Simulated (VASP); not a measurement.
# AsH₃: convergence, self-consistent run

AsH₃, molecule in box, 4 atoms in the cell. AM05; PAW potentials As, H (PBE set). VASP 6.6.1.

Wanted: energy within 1 meV/atom.

What the run is for: comparing ways to reach the ground state; Accuracy asked: standard.

POSCAR:
```
AsH3
1.0
   12.0000000000      0.0000000000      0.0000000000
    0.0000000000     11.0000000000      0.0000000000
    0.0000000000      0.0000000000     11.0000000000
As H
1 3
Direct
    0.4886875000      0.5496545500      0.4586863600
    0.5358291700      0.5626272700      0.5864500000
    0.4176708300      0.4411909100      0.4956954500
    0.5844958300      0.4678272700      0.4197318200
```

## Way to the ground state (with a PBE run first, the time holds both)

| Way to the ground state (with a PBE run first, the time holds both) | Energy less reference (meV/atom) | Time (s) |
|---|---|---|
| plain run (ALGO Normal) | no result | 470 |
| PBE orbitals, then all bands at once (ALGO All, ISEARCH 1) | 0.2 | 611 |
| PBE orbitals, then ALGO Normal | no result | 486 |
| ALGO Fast | no result | 456 |
| all bands at once from scratch | 0.0 | 274 |

Chosen: all bands at once from scratch, the fastest of those that stay within the tolerance.

## The input

INCAR:
```
ALGO = All
EDIFF = 1E-6
EFERMI = MIDGAP
ENCUT = 400
GGA = AM
GGA_COMPAT = False
ISEARCH = 1
ISIF = 0
ISMEAR = 0
LASPH = True
LCHARG = False
LREAL = False
LWAVE = False
NELM = 100
NELMDL = -8
PREC = Accurate
SIGMA = 0.03
```

KPOINTS:
```
k-points
0
Gamma
  1 1 1
```

Commands:
```
cat potpaw_PBE.64/As/POTCAR potpaw_PBE.64/H/POTCAR > POTCAR
mpirun -np 1 vasp_gam > vasp.out
```

The chosen input took VASP 6.6.1 274 s on 1 core (Intel Xeon Platinum 8375C @ 2.90GHz (Ice Lake)), a shared host.
